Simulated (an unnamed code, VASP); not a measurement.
**HfO2 (HfO2 (110), 12 units) in two plane-wave programs**

Aim: how closely do two programs agree when they are given the same cell, functional and k mesh? Of the first pair: The structure shown is the start of the unnamed-code relaxation below; VASP solves that cell, so the two are compared at the walk's first step.

Program: the unnamed code. Level of theory: plane waves, with VASP 6.6.1 beside it; PBEsol. Results are calculated unless marked as measured.

### 1. Set-up

The cell holds 36 atoms: 12 Hf and 24 O. Cell: a = 3.592 Å, b = 5.080 Å, c = 37.757 Å, α = 90.0°, β = 90.0°, γ = 90.0°. It derives from HfO2 (fluorite HfO2). Vacuum lies along c.

### 2. The unnamed code: relaxation, PBEsol

The unnamed code runs on its default PAW (the set named soft_2) files.

The two programs are compared at the cell with which this relaxation starts, whose forces are those of its first step.

Contents of input.yaml:

```yaml
crystal:
  lattice:
    - [3.59210245, 0.0, 0.0]
    - [0.0, 5.08, 0.0]
    - [0.0, 0.0, 37.7565634664]
  atoms:
    - { symbol: Hf, position: [0.5, 0.5, 0.2383691516] }
    - { symbol: O, position: [0.0, 0.75, 0.2383691516] }
    - { symbol: O, position: [0.0, 0.25, 0.2383691516] }
    - { symbol: Hf, position: [0.0, 0.0, 0.2859383967] }
    - { symbol: O, position: [0.5, 0.25, 0.2859383967] }
    - { symbol: O, position: [0.5, 0.75, 0.2859383967] }
    - { symbol: Hf, position: [0.5, 0.5, 0.3335076419] }
    - { symbol: O, position: [0.0, 0.75, 0.3335076419] }
    - { symbol: O, position: [0.0, 0.25, 0.3335076419] }
    - { symbol: Hf, position: [0.0, 0.0, 0.3810768871] }
    - { symbol: O, position: [0.5, 0.25, 0.3810768871] }
    - { symbol: O, position: [0.5, 0.75, 0.3810768871] }
    - { symbol: Hf, position: [0.5, 0.5, 0.4286461322] }
    - { symbol: O, position: [0.0, 0.75, 0.4286461322] }
    - { symbol: O, position: [0.0, 0.25, 0.4286461322] }
    - { symbol: Hf, position: [0.0, 0.0, 0.4762153774] }
    - { symbol: O, position: [0.5, 0.25, 0.4762153774] }
    - { symbol: O, position: [0.5, 0.75, 0.4762153774] }
    - { symbol: Hf, position: [0.5, 0.5, 0.5237846226] }
    - { symbol: O, position: [0.0, 0.75, 0.5237846226] }
    - { symbol: O, position: [0.0, 0.25, 0.5237846226] }
    - { symbol: Hf, position: [0.0, 0.0, 0.5713538678] }
    - { symbol: O, position: [0.5, 0.25, 0.5713538678] }
    - { symbol: O, position: [0.5, 0.75, 0.5713538678] }
    - { symbol: Hf, position: [0.5, 0.5, 0.6189231129] }
    - { symbol: O, position: [0.0, 0.75, 0.6189231129] }
    - { symbol: O, position: [0.0, 0.25, 0.6189231129] }
    - { symbol: Hf, position: [0.0, 0.0, 0.6664923581] }
    - { symbol: O, position: [0.5, 0.25, 0.6664923581] }
    - { symbol: O, position: [0.5, 0.75, 0.6664923581] }
    - { symbol: Hf, position: [0.5, 0.5, 0.7140616033] }
    - { symbol: O, position: [0.0, 0.75, 0.7140616033] }
    - { symbol: O, position: [0.0, 0.25, 0.7140616033] }
    - { symbol: Hf, position: [0.0, 0.0, 0.7616308484] }
    - { symbol: O, position: [0.5, 0.25, 0.7616308484] }
    - { symbol: O, position: [0.5, 0.75, 0.7616308484] }
kpoints:
  mp_grid: { grid: [8, 6, 1] }
hamiltonian:
  xc: pbesol
scf:
  occupations: { method: fixed }
  convergence: { dr2_threshold: 1.0e-09 }
efield:
  axis: 3
  dipole_correction: true
  ramp_position: 0.97
  ramp_width: 0.06
relax:
  f_tol: 0.003
  max_steps: 100
output:
  write_potential: true
  write_density: true
  volumetric_format: npy
```

Run with:

```console
$ dft run input.yaml --threads 4 --pin off --max-ram 16384MiB --backend cpu --events-out ev --progress --plain --runs-dir out
```

Numbers of over 12 decimals in the logs are rounded to 6 here.

The program printed:

```text
Engine: dft, aarch64-unknown-linux-gnu
Pseudopotentials: kind: paw
Pseudopotential: Hf, paw, valence charge 26, recommended cutoff 420 eV (normal), Hf.paw
Pseudopotential: O, paw, valence charge 6, recommended cutoff 420 eV (normal), O.paw
Functional definition: PBEsol
  exchange = pbesol_x
  correlation = pbesol_c
Crystal: 36 atoms, lattice volume = 688.977 Å³
Basis set: ecut = 420 eV, 13407 PW (Γ), exchange–correlation on 50×72×512 points (8 copies of the dense FFT grid, shifted against one another)
Bands: 274, of which v1, the nominal top of the filled ones, is band 228 counted from 1 (227 counted from 0)
Symmetry: 4 space group operations
k-points: 20 of 48
Non-local potential: Hf, projectors of the file, l = 0: 3, l = 1: 2, l = 2: 2, l = 3: 3
Non-local potential: O, projectors of the file, l = 0: 2, l = 1: 2, l = 2: 1
PAW form: soft (Blöchl's): semilocal exchange-correlation on the pseudo side does not see the compensation charge
PAW frozen core: Hf, regenerated for the run's functional, and the local potential with it (the file was generated under x = pbe(κ = 0.804, μ = 0.219515), c = pbe(β = 0.066725))
PAW frozen core: O, regenerated for the run's functional, and the local potential with it (the file was generated under x = pbe(κ = 0.804, μ = 0.219515), c = pbe(β = 0.066725))
PAW one-centre angular grid: Hf, 590 points (default); XC on 64 Gauss nodes
PAW one-centre angular grid: O, 110 points (default); XC on 64 Gauss nodes
Initial density: superposition of atomic densities (neutral atoms: chi_scale 0, normalization atom), corrected by the library's trained network
Initial wavefunctions: pseudopotential atomic-orbital guess
Functional: x = pbesol(κ = 0.804, μ = 0.123457), c = pbesol(β = 0.046)
SCF iter   1: F=—  HF=-200695.755236 eV  |F-HF|=—  |Δ(HF+E_count)|=         —  Δρ=1.22e-2  dr2=8.28e-1  ethr=1.77e-3  p=0.000 e·Å  D=1.01e-13 V/Å  ΔV_dip=-0.00 eV  dr2_dipole=7.54e-9  V_vac-E_F(+/−)=4.01/4.01 eV  ⟨swp⟩=4.5  Hψ=17431  notcnv=0  defer=880
efield: sawtooth ramp at fractional position 0.9700 (set: `efield.ramp_position`, or a place that a band, a saddle search or an elastic batch's reference lends), width 0.0600; the density the first Hamiltonian is built on has a dipole p = 0.000 e·Å; the dipole correction subtracts the counter field D = 1.01e-13 V/Å, which shifts the + side's vacuum level by -0.00 eV against the − side's; the planar-averaged density in the ramp window peaks in size at 1.6e-5 e/Å³
preconditioner: auto → Resta (q_TF=auto, 2.547 Å⁻¹)  ε∞=3.8  [insulator: Δε(μ)=1.720 eV  Ē_g=17.496 eV  n_scr=212 (ndim 8)  ℏωp=29.4 eV  f_vac=0.422  ε∞_Penn≈3.8  vacuum switching on, ρ_ref=2.2e-2 e/Å³]
SCF iter   2: F=—  HF=-200695.568767 eV  |F-HF|=—  |Δ(HF+E_count)|=   1.86e-1  Δρ=2.68e-3  dr2=4.08e-2  ethr=1.82e-4  p=-0.000 e·Å  D=-7.08e-7 V/Å  ΔV_dip=0.00 eV  dr2_dipole=9.71e-11  V_vac-E_F(+/−)=3.93/3.93 eV  ⟨swp⟩=2.0  Hψ=9733  notcnv=0  defer=877
density mixer auto → msr1: gapped (density of states about μ 0.02 of a free-electron gas's, 212 screened modes)
SCF iter   3: F=—  HF=-200695.564724 eV  |F-HF|=—  |Δ(HF+E_count)|=   4.04e-3  Δρ=1.16e-3  dr2=7.75e-3  ethr=8.94e-6  p=0.000 e·Å  D=6.23e-6 V/Å  ΔV_dip=-0.00 eV  dr2_dipole=2.13e-9  V_vac-E_F(+/−)=3.78/3.78 eV  ⟨swp⟩=3.0  Hψ=8740  notcnv=0  defer=880
SCF iter   4: F=—  HF=-200695.566421 eV  |F-HF|=—  |Δ(HF+E_count)|=   1.70e-3  Δρ=4.90e-4  dr2=1.78e-3  ethr=1.70e-6  p=0.000 e·Å  D=2.49e-6 V/Å  ΔV_dip=-0.00 eV  dr2_dipole=1.74e-10  V_vac-E_F(+/−)=3.66/3.66 eV  ⟨swp⟩=2.7  Hψ=9101  notcnv=0  defer=880
SCF iter   5: F=—  HF=-200695.565958 eV  |F-HF|=—  |Δ(HF+E_count)|=   4.63e-4  Δρ=1.35e-4  dr2=1.20e-4  ethr=3.91e-7  p=0.000 e·Å  D=1.53e-6 V/Å  ΔV_dip=-0.00 eV  dr2_dipole=5.92e-11  V_vac-E_F(+/−)=3.61/3.61 eV  ⟨swp⟩=2.4  Hψ=9325  notcnv=0  defer=880
SCF iter   6: F=—  HF=-200695.566021 eV  |F-HF|=—  |Δ(HF+E_count)|=   6.32e-5  Δρ=7.09e-5  dr2=3.58e-5  ethr=2.63e-8  p=0.000 e·Å  D=1.00e-7 V/Å  ΔV_dip=-0.00 eV  dr2_dipole=8.79e-14  V_vac-E_F(+/−)=3.60/3.60 eV  ⟨swp⟩=2.9  Hψ=9306  notcnv=0  defer=877
SCF iter   7: F=—  HF=-200695.566038 eV  |F-HF|=—  |Δ(HF+E_count)|=   1.68e-5  Δρ=3.46e-5  dr2=7.59e-6  ethr=7.84e-9  p=-0.000 e·Å  D=-5.23e-8 V/Å  ΔV_dip=0.00 eV  dr2_dipole=1.79e-13  V_vac-E_F(+/−)=3.59/3.59 eV  ⟨swp⟩=2.1  Hψ=9769  notcnv=0  defer=874
SCF iter   8: F=—  HF=-200695.566039 eV  |F-HF|=—  |Δ(HF+E_count)|=   1.30e-6  Δρ=7.18e-6  dr2=2.99e-7  ethr=1.67e-9  p=-0.000 e·Å  D=-1.14e-7 V/Å  ΔV_dip=0.00 eV  dr2_dipole=4.95e-14  V_vac-E_F(+/−)=3.59/3.59 eV  ⟨swp⟩=2.5  Hψ=9325  notcnv=0  defer=874
SCF iter   9: F=—  HF=-200695.566039 eV  |F-HF|=—  |Δ(HF+E_count)|=   3.17e-7  Δρ=3.76e-6  dr2=7.89e-8  ethr=6.56e-11  p=-0.000 e·Å  D=-9.84e-8 V/Å  ΔV_dip=0.00 eV  dr2_dipole=1.10e-12  V_vac-E_F(+/−)=3.59/3.59 eV  ⟨swp⟩=2.9  Hψ=9736  notcnv=0  defer=875
[...]
k-point 2: bands = [... 224 lower, 5.7814, 5.8728, 6.0025, 6.0164, 10.7044, 10.7054, 10.9056, 10.9343, ... 42 higher]
  k-point 19: bands = [... 224 lower, 6.0359, 6.0359, 6.3993, 6.3993, 11.0824, 11.0824, 11.2249, 11.2249, ... 42 higher]
--- Relaxed structure (7 steps of the walk, 7 accepted, 0 SCFs on fresh bases) ---
  F+E_penalty+E_count = -200697.40582034 eV   max|allowed force component| = 5.641e-4 eV/Å
  atoms:
    - { symbol: Hf, position: [0.500000, 0.500000, 0.248045] }
    - { symbol: O, position: [-5.890415896347388e-19, 0.738575, 0.240916] }
    - { symbol: O, position: [-2.3829239962698093e-18, 0.261425, 0.240916] }
    - { symbol: Hf, position: [1.5105151385782914e-18, 0, 0.283350] }
    - { symbol: O, position: [0.500000, 0.245968, 0.288784] }
    - { symbol: O, position: [0.500000, 0.754032, 0.288784] }
    - { symbol: Hf, position: [0.500000, 0.500000, 0.338142] }
    - { symbol: O, position: [-9.947555822773934e-19, 0.747896, 0.335496] }
    - { symbol: O, position: [-1.325073130729622e-18, 0.252104, 0.335496] }
    - { symbol: Hf, position: [0, 0, 0.381067] }
    - { symbol: O, position: [0.500000, 0.248656, 0.382776] }
    - { symbol: O, position: [0.500000, 0.751344, 0.382776] }
    - { symbol: Hf, position: [0.500000, 0.500000, 0.430568] }
    - { symbol: O, position: [-4.200006752425768e-19, 0.748814, 0.429525] }
    - { symbol: O, position: [-6.061719128366673e-19, 0.251186, 0.429525] }
    - { symbol: Hf, position: [2.473662920704442e-19, 0, 0.475791] }
    - { symbol: O, position: [0.500000, 0.248884, 0.476595] }
    - { symbol: O, position: [0.500000, 0.751116, 0.476595] }
    - { symbol: Hf, position: [0.500000, 0.500000, 0.524209] }
    - { symbol: O, position: [3.090858357688283e-19, 0.748884, 0.523405] }
    - { symbol: O, position: [1.3381831503413516e-19, 0.251116, 0.523405] }
    - { symbol: Hf, position: [1.1215360840462594e-18, 0, 0.569432] }
    - { symbol: O, position: [0.500000, 0.248814, 0.570475] }
    - { symbol: O, position: [0.500000, 0.751186, 0.570475] }
    - { symbol: Hf, position: [0.500000, 0.500000, 0.618933] }
    - { symbol: O, position: [1.0966078743492845e-18, 0.748656, 0.617224] }
    - { symbol: O, position: [8.856193403377815e-19, 0.251344, 0.617224] }
    - { symbol: Hf, position: [2.7039795292649766e-18, 0, 0.661858] }
    - { symbol: O, position: [0.500000, 0.247896, 0.664504] }
    - { symbol: O, position: [0.500000, 0.752104, 0.664504] }
    - { symbol: Hf, position: [0.500000, 0.500000, 0.716650] }
    - { symbol: O, position: [1.976794173869775e-18, 0.745968, 0.711216] }
    - { symbol: O, position: [1.3437307721643922e-18, 0.254032, 0.711216] }
    - { symbol: Hf, position: [5.645865908041977e-18, 0, 0.751955] }
    - { symbol: O, position: [0.500000, 0.238575, 0.759084] }
    - { symbol: O, position: [0.500000, 0.761425, 0.759084] }
```

Run time: 23 min. Hardware: 4 threads of Arm Neoverse V1, shared host; peak memory 4.8 GiB.

Reading the cycles: dr2 is the Hartree energy of the density residual (eV), the measure of convergence; HF is the Harris–Foulkes estimate of the energy, which meets the free energy F at convergence.

### 3. VASP: single point, PBEsol, start cell, pair 1

The same cell, functional and mesh now go to VASP, with its own data sets.

Lines of VASP's logs that name or quote its potential files are left out.

Contents of INCAR:

```
SYSTEM = HfO2
PREC = Accurate
ENCUT = 520
EDIFF = 1E-06
NELM = 120
ISMEAR = 0
SIGMA = 0.01
LREAL = Auto
ALGO = Normal
GGA = PS
NBANDS = 160
LASPH = .TRUE.
LORBIT = 11
LWAVE = .FALSE.
LCHARG = .FALSE.
ISIF = 2
LDIPOL = .TRUE.
IDIPOL = 3
DIPOL = 0.5 0.5 0.5
LVHAR = .TRUE.
GGA_COMPAT = .FALSE.
EFERMI = MIDGAP
NELMDL = -8
KPAR = 4
```

Contents of POSCAR:

```
HfO2
1.0
    3.5921024500      0.0000000000      0.0000000000
    0.0000000000      5.0800000000      0.0000000000
    0.0000000000      0.0000000000     37.7565634664
Hf O
12 24
Direct
    0.4999999374      0.5000000000      0.2383691516
    0.9999999374      0.0000000000      0.2859383909
    0.4999999374      0.5000000000      0.3335076301
    0.9999999374      0.0000000000      0.3810768826
    0.4999999374      0.5000000000      0.4286461218
    0.9999999374      0.0000000000      0.4762153743
    0.4999999374      0.5000000000      0.5237846135
    0.9999999374      0.0000000000      0.5713538660
    0.4999999374      0.5000000000      0.6189231052
    0.9999999374      0.0000000000      0.6664923577
    0.4999999374      0.5000000000      0.7140615969
    0.9999999374      0.0000000000      0.7616308361
    0.9999999374      0.7500000000      0.2383691516
    0.9999999374      0.2500000000      0.2383691516
    0.4999999374      0.2500000000      0.2859383909
    0.4999999374      0.7500000000      0.2859383909
    0.9999999374      0.7500000000      0.3335076301
    0.9999999374      0.2500000000      0.3335076301
    0.4999999374      0.2500000000      0.3810768826
    0.4999999374      0.7500000000      0.3810768826
    0.9999999374      0.7500000000      0.4286461218
    0.9999999374      0.2500000000      0.4286461218
    0.4999999374      0.2500000000      0.4762153743
    0.4999999374      0.7500000000      0.4762153743
    0.9999999374      0.7500000000      0.5237846135
    0.9999999374      0.2500000000      0.5237846135
    0.4999999374      0.2500000000      0.5713538660
    0.4999999374      0.7500000000      0.5713538660
    0.9999999374      0.7500000000      0.6189231052
    0.9999999374      0.2500000000      0.6189231052
    0.4999999374      0.2500000000      0.6664923577
    0.4999999374      0.7500000000      0.6664923577
    0.9999999374      0.7500000000      0.7140615969
    0.9999999374      0.2500000000      0.7140615969
    0.4999999374      0.2500000000      0.7616308361
    0.4999999374      0.7500000000      0.7616308361
```

Contents of KPOINTS:

```
Automatic mesh
0
Gamma
8 6 1
0 0 0
```

Potentials, in the order of the species: Hf_pv and O (PBE family, release 64).

Run with:

```console
$ mpirun -np 4 vasp_std
```

The program printed:

```text
[banner, memory and clock lines left out]
running    4 mpi-ranks, on    1 nodes
[...]
|                                                                             |
|               ----> ADVICE to this user running VASP <----                  |
|                                                                             |
|     You enforced a specific xc type in the INCAR file but a different       |
|     [... a line on the potential file left out ...]
|     I HOPE YOU KNOW WHAT YOU ARE DOING!                                     |
|                                                                             |

 LDA part: xc-table for (Slater+PW92), standard interpolation
 POSCAR, INCAR and KPOINTS ok, starting setup
[...]
entering main loop
       N       E                     dE             d eps       ncg     rms          rms(c)
DAV:   1     0.215085448016E+04    0.21509E+04   -0.14501E+05  6912   0.155E+03
DAV:   2    -0.230321945537E+03   -0.23812E+04   -0.23064E+04  7832   0.428E+02
DAV:   3    -0.434464445539E+03   -0.20414E+03   -0.20226E+03  7336   0.113E+02
DAV:   4    -0.440988641387E+03   -0.65242E+01   -0.65051E+01  8136   0.208E+01
[...]
DAV:  30    -0.373944637823E+03   -0.29223E-05   -0.10463E-07  4864   0.499E-04    0.752E-04
DAV:  31    -0.373944639842E+03   -0.20196E-05   -0.10281E-07  4824   0.411E-04    0.291E-04
DAV:  32    -0.373944640079E+03   -0.23728E-06   -0.35831E-08  4672   0.256E-04
   1 F= -.37394464E+03 E0= -.37394464E+03  d E =0.000000E+00
```

Parts of OUTCAR (step 3):

```text
  Total      -41.1564308    -23.7588027    -27.6437075      0.0000000      0.0000000      0.0000000
  in kB      -95.7069335    -55.2497412    -64.2838657      0.0000000      0.0000000      0.0000000
  external PRESSURE =     -71.7468468 kB  Pullay stress =       0.0000000 kB

 POSITION                                       TOTAL-FORCE (eV/Angst)
 -----------------------------------------------------------------------------------
      1.79605      2.54000      9.00000         0.000000      0.000000      4.754412
      3.59210      0.00000     10.79605         0.000000      0.000000     -1.672683
      1.79605      2.54000     12.59210         0.000000      0.000000      0.090534
      3.59210      0.00000     14.38815         0.000000      0.000000     -0.003643
      1.79605      2.54000     16.18420         0.000000      0.000000      0.002779
      3.59210      0.00000     17.98026         0.000000      0.000000      0.000534
      1.79605      2.54000     19.77631         0.000000      0.000000     -0.000534
      3.59210      0.00000     21.57236         0.000000      0.000000     -0.002779
      1.79605      2.54000     23.36841         0.000000      0.000000      0.003643
      3.59210      0.00000     25.16446         0.000000      0.000000     -0.090534
      1.79605      2.54000     26.96051         0.000000      0.000000      1.672683
      3.59210      0.00000     28.75656         0.000000      0.000000     -4.754412
      3.59210      3.81000      9.00000         0.000000     -1.216291     -0.752977
      3.59210      1.27000      9.00000         0.000000      1.216291     -0.752977
[...]
-----------------------------------------------------------------------------------
    total drift:                                0.005865      0.000000      0.011072

  FREE ENERGIE OF THE ION-ELECTRON SYSTEM (eV)
  ---------------------------------------------------
  free  energy   TOTEN  =      -373.9446400794 eV

  energy  without entropy=     -373.9446400794  energy(sigma->0) =     -373.94464008

[... 3 further parts left out ...]
[key lines of the parts left out:]
E-fermi :   2.1331
```

Harder data sets than Hf_pv exist (the GW ones), and pressures, volumes and forces can shift noticeably with them.

### 4. Comparison

Known differences besides the potentials themselves: fixed occupations in the unnamed code, narrow Gaussian smearing in VASP; the data sets hold 456 valence electrons in the unnamed code (on its default PAW (the set named soft_2) files) and 264 in VASP; the cutoff is 420 eV in the unnamed code and 520 eV in VASP (PREC = Accurate, projectors in real space); the unnamed code makes its cores anew for this functional, VASP keeps those of its PBE data sets. Total energies have different zeros and are not compared.

Forces on 7 of the 36 atoms, those with the largest forces and the largest differences (eV/Å; atoms numbered as in POSCAR):

| atom | unnamed code x, y, z | VASP x, y, z |
| --- | --- | --- |
| Hf1 | 0.000, 0.000, 4.555 | 0.000, 0.000, 4.754 |
| Hf2 | 0.000, 0.000, -1.687 | 0.000, 0.000, -1.673 |
| Hf11 | 0.000, 0.000, 1.687 | 0.000, 0.000, 1.673 |
| Hf12 | 0.000, 0.000, -4.555 | 0.000, 0.000, -4.754 |
| O13 | 0.000, -1.155, -0.826 | 0.000, -1.216, -0.753 |
| O14 | 0.000, 1.155, -0.826 | 0.000, 1.216, -0.753 |
| O35 | 0.000, -1.155, 0.826 | 0.000, -1.216, 0.753 |

The forces differ by 33 meV/Å r.m.s., which is 4.4 % of the r.m.s. force of 0.748 eV/Å (both taken over all components). Where the cell holds vacuum, a pressure given here is an average over it and none of the material.

### 5. The unnamed code: relaxation, PBEsol

This run makes the geometry at which the two programs are then compared.

The structure compared here is the end of the unnamed-code relaxation.

This is the run of step 2 again, met here at its other cell.

(Part 1 of 2 ends here.)

[Lines on the potential files, build, host, timing and source positions are cut from VASP's logs without a mark.]

[Logs are printed without paths, hosts, clocks, repeated set-up lines and the standing remarks that a program may print on its own settings, such as how far it seeks lower states.]

[Hosts, paths, dates, database ids (printed as entryN), source tags and the programs' standing remarks are cut or masked in the printed files.]

[VASP runs that did not converge can be left out without a line of their own.]
